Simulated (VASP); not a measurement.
A 71-atom supercell of ZnO (wurtzite) holds Li on the Zn site with a neighbouring O vacancy in charge state -1. It is relaxed twice, with the total moment held at 0 and at 2 μB. All values below come from PBE GGA, VASP's PBE PAW potentials (set 64) (plane waves; VASP 6.6.1). Run with PREC = Normal, LREAL = Auto, ISYM = 0, NELECT = 632.0, EDIFF = 1E-5, 400 eV cut-off, 1×1×1 Γ-centred mesh, Gaussian smearing of 0.050 eV, potentials Zn O Li.

The cell is charged, with a uniform compensating background. The supercell is sampled at Γ alone, which is coarse: total energies, pressure and levels can be off, energies of defects by several tenths of an eV.

Question: Which spin state lies lower, and by how much?

Answer: The state with 0 μB lies lower, by 1.34 eV.

The cell is a supercell with a defect, built from ZnO (wurtzite).
